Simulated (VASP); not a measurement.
Data:

```xyz
2
Lattice="0.0000 2.7324 2.7324 2.7324 0.0000 2.7324 2.7324 2.7324 0.0000" Properties=species:S:1:pos:R:3 pbc="T T T"
Mg     2.7324     2.7324     0.0000
Se     2.7324     2.7324     2.7324
```

Method: r2SCAN meta-GGA, VASP's PBE PAW potentials (set 64) (plane waves; VASP). Numerical set-up: 400 eV cut-off, 11×11×11 Γ-centred mesh, Gaussian smearing of 0.010 eV, potentials Mg Se.

Q: Give the direction-averaged independent-particle dielectric function (no local fields, no excitons; a broadening of 0.1 eV leaves a tail below the gap, and fine structure carries the noise of the k-mesh).

A: 
```tsv
ħω (eV)	ε₁	ε₂
0.00	5.95	0.00
0.20	5.95	0.01
0.50	5.98	0.01
0.80	6.03	0.02
1.10	6.10	0.03
1.40	6.21	0.04
1.70	6.34	0.05
2.00	6.51	0.07
2.30	6.73	0.08
2.60	7.01	0.11
2.90	7.38	0.14
3.20	7.90	0.22
3.50	8.35	0.52
3.80	9.40	0.55
4.00	10.25	1.52
4.30	11.00	2.01
4.60	12.38	3.28
4.90	13.00	5.84
5.20	13.34	9.87
5.50	11.30	10.72
5.80	9.03	15.45
6.10	1.16	13.18
6.40	-1.01	11.37
6.70	0.52	7.75
7.00	3.55	9.88
7.30	-0.96	10.61
7.60	-3.09	9.90
7.80	-1.72	7.09
8.10	-3.75	7.28
8.40	-2.88	6.12
8.70	-2.76	6.81
9.00	-4.84	5.07
9.30	-3.31	3.43
9.60	-3.28	3.26
9.90	-3.03	2.45
10.20	-2.11	2.31
10.50	-1.97	2.30
10.80	-2.15	2.40
11.10	-2.32	1.75
11.40	-1.83	1.41
```
ε₂ peaks at 5.9 eV (height 17.8), 7.1 eV (height 11.5); ε₁(0) averages 5.95, so the electronic refractive index below the gap tends to √5.95 = 2.44.

The compound is MgSe in the rock salt structure. It was relaxed first.
